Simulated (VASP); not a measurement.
# GaN in VASP: notebook

The runs below take GaN through work function, with PBE, LDA.

Everything below comes from runs of VASP 6.6.1. Logs are shortened: lines on timing, memory, paths and dates and some standing lists are left out, and cuts for length are marked.

### Step 1. The structure

The cell holds a slab with vacuum, 16 atoms: a = 3.189 Å, b = 5.185 Å, c = 23.206 Å, α = 90.00°, β = 90.00°, γ = 90.00°.

### Step 2. Work function, PBE

The input, INCAR:

```
SYSTEM = GaN
  PREC = Accurate
  ENCUT = 520
  EDIFF = 1E-7
  ISMEAR = 0
  SIGMA = 0.02
  LREAL = .FALSE.
  LASPH = .TRUE.
  NELM = 80
  ALGO = Normal
  ISIF = 2
  LWAVE = .FALSE.
  LCHARG = .TRUE.
  GGA = PE
  LELF = .TRUE.
  LVHAR = .TRUE.
  LVACPOTAV = .TRUE.
```

The input, KPOINTS:

```
regular mesh
0
G
  8 6 1
  0 0 0
```

The input, POSCAR:

```
GaN
1.0
    3.1890000000      0.0000000000      0.0000000000
    0.0000000000      5.1850000000      0.0000000000
    0.0000000000      0.0000000000     23.2058500000
Ga N
8 8
Direct
    0.0000000000      0.9724030000      0.3100430000
    0.5000000000      0.5081620000      0.3340890000
    0.5000000000      0.0010822000      0.4214520000
    0.0000000000      0.5061560000      0.4585350000
    0.0000000000      0.0061560000      0.5414650000
    0.5000000000      0.5010820000      0.5785480000
    0.5000000000      0.0081616000      0.6659110000
    0.0000000000      0.4724030000      0.6899570000
    0.5000000000      0.1312190000      0.3383920000
    0.0000000000      0.6247020000      0.2979650000
    0.0000000000      0.1271700000      0.4601860000
    0.5000000000      0.6251050000      0.4187030000
    0.5000000000      0.1251050000      0.5812970000
    0.0000000000      0.6271700000      0.5398140000
    0.0000000000      0.1247020000      0.7020350000
    0.5000000000      0.6312190000      0.6616080000
```

Potentials or basis: VASP PAW PBE potentials, release 64 (Ga_d, N).

Run with:

```
$ cat potpaw_PBE.64/Ga_d/POTCAR potpaw_PBE.64/N/POTCAR > POTCAR
$ mpirun -np 1 vasp_std > vasp.out
```

OUTCAR:

```text
SYSTEM = GaN
   PREC = Accurate
   ENCUT = 520
   EDIFF = 1E-7
   ISMEAR = 0
   LREAL = .FALSE.
   LASPH = .TRUE.
   NELM = 80
   ISIF = 2
   GGA = PE

 ion  position               nearest neighbor table
   1  0.000  0.972  0.310-  10 1.82   9 1.91   9 1.91
   2  0.500  0.508  0.334-  10 1.90  10 1.90   9 1.96  12 2.06
   3  0.500  0.001  0.421-  11 1.94  11 1.94  12 1.95   9 2.04
   4  0.000  0.506  0.459-  12 1.94  12 1.94  11 1.97  14 1.99
   5  0.000  0.006  0.541-  13 1.94  13 1.94  14 1.97  11 1.99
   6  0.500  0.501  0.579-  14 1.94  14 1.94  13 1.95  16 2.04
   7  0.500  0.008  0.666-  15 1.90  15 1.90  16 1.96  13 2.06
   8  0.000  0.472  0.690-  15 1.82  16 1.91  16 1.91
   9  0.500  0.131  0.338-   1 1.91   1 1.91   2 1.96   3 2.04
  10  0.000  0.625  0.298-   1 1.82   2 1.90   2 1.90
  11  0.000  0.127  0.460-   3 1.94   3 1.94   4 1.97   5 1.99
  12  0.500  0.625  0.419-   4 1.94   4 1.94   3 1.95   2 2.06
  13  0.500  0.125  0.581-   5 1.94   5 1.94   6 1.95   7 2.06
  14  0.000  0.627  0.540-   6 1.94   6 1.94   5 1.97   4 1.99
  15  0.000  0.125  0.702-   8 1.82   7 1.90   7 1.90
  16  0.500  0.631  0.662-   8 1.91   8 1.91   7 1.96   6 2.04

  LATTYP: Found a simple orthorhombic cell.
 ALAT       =     3.1890000000
 B/A-ratio  =     1.6259015365
 C/A-ratio  =     7.2768422703

  Lattice vectors:

 A1 = (   3.1890000000,   0.0000000000,   0.0000000000)
 A2 = (   0.0000000000,   5.1850000000,   0.0000000000)
 A3 = (   0.0000000000,   0.0000000000,  23.2058500000)

Analysis of symmetry for initial positions (statically):
=====================================================================
 Subroutine PRICEL returns:
 Original cell was already a primitive cell.

 Routine SETGRP: Setting up the symmetry group for a
 simple orthorhombic supercell.

 Subroutine GETGRP returns: Found  4 space group operations
 (whereof  2 operations were pure point group operations)
 out of a pool of  8 trial point group operations.

The static configuration has the point symmetry C_1h.
 The point group associated with its full space group is C_2v.

Analysis of symmetry for dynamics (positions and initial velocities):
=====================================================================
 Subroutine PRICEL returns:
 Original cell was already a primitive cell.

 Routine SETGRP: Setting up the symmetry group for a
 simple orthorhombic supercell.

 Subroutine GETGRP returns: Found  4 space group operations
 (whereof  2 operations were pure point group operations)
 out of a pool of  8 trial point group operations.

The dynamic configuration has the point symmetry C_1h.
 The point group associated with its full space group is C_2v.

 Subroutine INISYM returns: Found  4 space group operations
 (whereof  2 operations are pure point group operations),
 and found     1 'primitive' translations

----------------------------------------------------------------------------------------

                                     Primitive cell

  volume of cell :     383.7079

  direct lattice vectors                    reciprocal lattice vectors
     3.189000000  0.000000000  0.000000000     0.313577924  0.000000000  0.000000000
     0.000000000  5.185000000  0.000000000     0.000000000  0.192864031  0.000000000
     0.000000000  0.000000000 23.205850000     0.000000000  0.000000000  0.043092582

  length of vectors
     3.189000000  5.185000000 23.205850000     0.313577924  0.192864031  0.043092582

  position of ions in fractional coordinates (direct lattice)
     0.000000000  0.972403000  0.310043000
     0.500000000  0.508162000  0.334089000
     0.500000000  0.001082200  0.421452000
     0.000000000  0.506156000  0.458535000
     0.000000000  0.006156000  0.541465000
     0.500000000  0.501082000  0.578548000
[... 8 lines left out ...]
     0.000000000  0.124702000  0.702035000
     0.500000000  0.631219000  0.661608000

  ion indices of the primitive-cell ions
   primitive index   ion index
                 1           1
                 2           2
                 3           3
                 4           4
                 5           5
                 6           6
[... 8 lines left out ...]
                15          15
                16          16

----------------------------------------------------------------------------------------

 KPOINTS: regular mesh

Automatic generation of k-mesh.
 Grid dimensions read from file:
 generate k-points for:    8    6    1

 Generating k-lattice:

  Cartesian coordinates                     Fractional coordinates (reciprocal lattice)
     0.039197241  0.000000000  0.000000000     0.125000000  0.000000000  0.000000000
     0.000000000  0.032144005  0.000000000     0.000000000  0.166666667  0.000000000
     0.000000000  0.000000000  0.043092582     0.000000000  0.000000000  1.000000000

  Length of vectors
     0.039197241  0.032144005  0.043092582

  Shift w.r.t. Gamma in fractional coordinates (k-lattice)
     0.000000000  0.000000000  0.000000000

 Subroutine IBZKPT returns following result:
 ===========================================

 Found     20 irreducible k-points:

 Following reciprocal coordinates:
            Coordinates               Weight
  0.000000  0.000000  0.000000      1.000000
  0.125000  0.000000  0.000000      2.000000
  0.250000  0.000000  0.000000      2.000000
  0.375000  0.000000  0.000000      2.000000
  0.500000  0.000000  0.000000      1.000000
  0.000000  0.166667  0.000000      2.000000
[... 12 lines left out ...]
  0.375000  0.500000  0.000000      2.000000
  0.500000  0.500000  0.000000      1.000000
   k-points           NKPTS =     20   k-points in BZ     NKDIM =     20   number of bands    NBANDS=     86
   number of dos      NEDOS =    301   number of ions     NIONS =     16
   total plane-waves  NPLWV = 172800
   dimension x,y,z NGX =    24 NGY =   40 NGZ =  180
   dimension x,y,z NGXF=    48 NGYF=   80 NGZF=  360
   ions per type =               8   8
   NGX,Y,Z   is equivalent  to a cutoff of  12.51, 12.83, 12.90 a.u.
   NGXF,Y,Z  is equivalent  to a cutoff of  25.02, 25.65, 25.79 a.u.
 SYSTEM =  GaN
   PREC   = accura    normal or accurate (medium, high low for compatibility)
   ISTART =      0    job   : 0-new  1-cont  2-samecut
   ICHARG =      2    charge: 1-file 2-atom 10-const
   ISPIN  =      1    spin polarized calculation?
   LNONCOLLINEAR =      F non collinear calculations
   LSORBIT =      F    spin-orbit coupling
   LASPH  =      T    aspherical Exc in radial PAW
   ENCUT  =  520.0 eV  38.22 Ry    6.18 a.u.   5.93  9.64 43.15*2*pi/ulx,y,z
   NELM   =     80;   NELMIN=  2; NELMDL= -5     # of ELM steps
   EDIFF  = 0.1E-06   stopping-criterion for ELM
   LREAL  =      F    real-space projection
   EDIFFG = 0.1E-05   stopping-criterion for IOM
   NSW    =      0    number of steps for IOM
   IBRION =     -1    ionic relax: 0-MD 1-quasi-New 2-CG
   NFREE  =      0    steps in history (QN), initial steepest desc. (CG)
   ISIF   =      2    stress and relaxation
   ISYM   =      2    0-nonsym 1-usesym 2-fastsym
   POTIM  = 0.5000    time-step for ionic-motion
   TEBEG  =    0.0;   TEEND  =   0.0 temperature during run
   PSTRESS=    0.0 pullay stress
   NELECT =     144.0000    total number of electrons
   NUPDOWN=      -1.0000    fix difference up-down
   EMIN   =  10.00;   EMAX   =-10.00  energy-range for DOS
   EFERMI =   0.00;   METHOD = LEGACY
   ISMEAR =     0;   SIGMA  =   0.02  broadening in eV -4-tet -1-fermi 0-gaus
   EFERMI_NEDOS =   21; number of points for ismear=-14 and -15
   IALGO  =     38    algorithm
   IMIX   =      4    mixing-type and parameters
     AMIX     =   0.40;   BMIX     =  1.00
     AMIX_MAG =   1.60;   BMIX_MAG =  1.00
  volume/ion in A,a.u.               =      23.98       161.84
  Fermi-wavevector in a.u.,A,eV,Ry     =   1.180852  2.231486 18.972114  1.394411
  Thomas-Fermi vector in A             =   2.317136
   LORBIT       =      0    0 simple, 1 ext, 2 COOP (PROOUT), +10 PAW based schemes
   GGA     = PE    functional components
   LHFCALC =     F    Hartree Fock is set to
   AEXX    =    0.0000 exact exchange contribution
   IVDW    =     0    specifies the selected vdW correction
   LEPSILON=     F    determine dielectric tensor
   LRPA    =     F    only Hartree local field effects (RPA)
 non-spin polarized calculation
 Gauss-broadening in eV      SIGMA  =   0.02
  energy-cutoff  :      520.00
  volume of cell :      383.71
 maximum number of plane-waves:     10384
 NGX is ok and might be reduce to    24
   NGX = 11   NGY = 19   NGZ = 87

 number of electron     143.9999985 magnetization

 Free energy of the ion-electron system (eV)
  ---------------------------------------------------
  ext. energy  EPLUGINS =         0.00000000
  ---------------------------------------------------
  free energy    TOTEN  =       -93.92384846 eV

  energy without entropy =      -93.92384846  energy(sigma->0) =      -93.92384846

 E-fermi :  -0.2976     XC(G=0):  -6.1991

 val. band max:       -0.4020033657   @ k =   0.0000   0.0000   0.0000
 cond. band min:       1.0785503398   @ k =   0.0000   0.0000   0.0000
 fundamental gap:      1.4805537055
 Fermi energy:        -0.2975585796

 k-point     1 :       0.0000    0.0000    0.0000
  band No.  band energies     occupation
      1     -16.3794      2.00000
      2     -16.2452      2.00000
      3     -15.9477      2.00000
      4     -15.6388      2.00000
      5     -15.4415      2.00000
      6     -15.3743      2.00000
[... 76 lines left out ...]
     83       5.4975      0.00000
     84       5.5840      0.00000

 k-point     2 :       0.1250    0.0000    0.0000
  band No.  band energies     occupation
      1     -16.2822      2.00000
      2     -16.1676      2.00000
      3     -15.8886      2.00000
      4     -15.5993      2.00000
      5     -15.4145      2.00000
      6     -15.3558      2.00000
[... 1555 lines left out ...]
     83       6.9912      0.00000
     84       6.9912      0.00000

 k-point    20 :       0.5000    0.5000    0.0000
  band No.  band energies     occupation
      1     -15.7611      2.00000
      2     -15.7611      2.00000
      3     -15.4728      2.00000
      4     -15.4728      2.00000
      5     -15.2230      2.00000
      6     -15.2230      2.00000
[... 76 lines left out ...]
     83       7.0559      0.00000
     84       7.0560      0.00000
 [bands above 84 left out]

------------------------ aborting loop because EDIFF is reached ----------------------------------------

  FORCE on cell =-STRESS in cart. coord.  units (eV):
  Direction    XX          YY          ZZ          XY          YZ          ZX
  --------------------------------------------------------------------------------------
  -------------------------------------------------------------------------------------
  Total        7.1696628      6.8148377     -0.2215221      0.0000000      0.0000000      0.0000000
  in kB       29.9370190     28.4554424     -0.9249682      0.0000000      0.0000000      0.0000000
  external PRESSURE =      19.1558310 kB  Pullay stress =       0.0000000 kB

 VOLUME and BASIS-vectors are now :
 -----------------------------------------------------------------------------
  energy-cutoff  :      520.00
  volume of cell :      383.71
      direct lattice vectors                 reciprocal lattice vectors
     3.189000000  0.000000000  0.000000000     0.313577924  0.000000000  0.000000000
     0.000000000  5.185000000  0.000000000     0.000000000  0.192864031  0.000000000
     0.000000000  0.000000000 23.205850000     0.000000000  0.000000000  0.043092582

 POSITION                                       TOTAL-FORCE (eV/Angst)
 -----------------------------------------------------------------------------------
      0.00000      5.04191      7.19481         0.000000     -0.000632      0.000567
      1.59450      2.63482      7.75282         0.000000     -0.003766     -0.002788
      1.59450      0.00561      9.78015         0.000000      0.003336     -0.005121
      0.00000      2.62442     10.64069         0.000000      0.000882     -0.003449
      0.00000      0.03192     12.56516         0.000000      0.000882      0.003449
      1.59450      2.59811     13.42570         0.000000      0.003336      0.005121
[... 8 lines left out ...]
      0.00000      0.64658     16.29132         0.000000      0.002804     -0.011826
      1.59450      3.27287     15.35318         0.000000     -0.003517     -0.005568
 -----------------------------------------------------------------------------------
    total drift:                                0.000000     -0.000912     -0.000065

  FREE ENERGIE OF THE ION-ELECTRON SYSTEM (eV)
  ---------------------------------------------------
  free  energy   TOTEN  =       -93.9238484554 eV

  energy  without entropy=      -93.9238484554  energy(sigma->0) =      -93.92384846
```

It took 18 min on 1 thread of Intel Xeon Platinum 8488C (Sapphire Rapids), shared host; peak memory 0.7 GiB.

Results:

- Free energy: -93.9238 eV
- Largest force: 0.012 eV/Å
- Band gap on the k mesh: 1.48 eV, direct

Forces in eV/Å, atoms in the order of the input:
```
Ga   0.000 -0.001  0.001
Ga   0.000 -0.004 -0.003
Ga   0.000  0.003 -0.005
Ga   0.000  0.001 -0.003
Ga   0.000  0.001  0.003
Ga   0.000  0.003  0.005
Ga   0.000 -0.004  0.003
Ga   0.000 -0.001 -0.001
N    0.000 -0.004  0.006
N    0.000  0.003  0.012
N    0.000 -0.002  0.000
N    0.000  0.002 -0.002
N    0.000  0.002  0.002
N    0.000 -0.002  0.000
N    0.000  0.003 -0.012
N    0.000 -0.004 -0.006
```

Levels at points of the mesh, in eV from the valence-band top:
```tsv
k point	band 70	band 71	band 72	band 73	band 74	band 75
(0.00, 0.00, 0.00)	-0.13	-0.11	0.00	1.48	2.22	3.56
(0.50, 0.00, 0.00)	-1.15	-0.52	-0.50	3.31	3.32	5.25
(0.00, 0.50, 0.00)	-0.51	-0.20	-0.20	2.95	2.95	4.30
(0.50, 0.50, 0.00)	-1.67	-0.45	-0.45	3.22	3.22	4.58
```

[end of part 1 of 2]
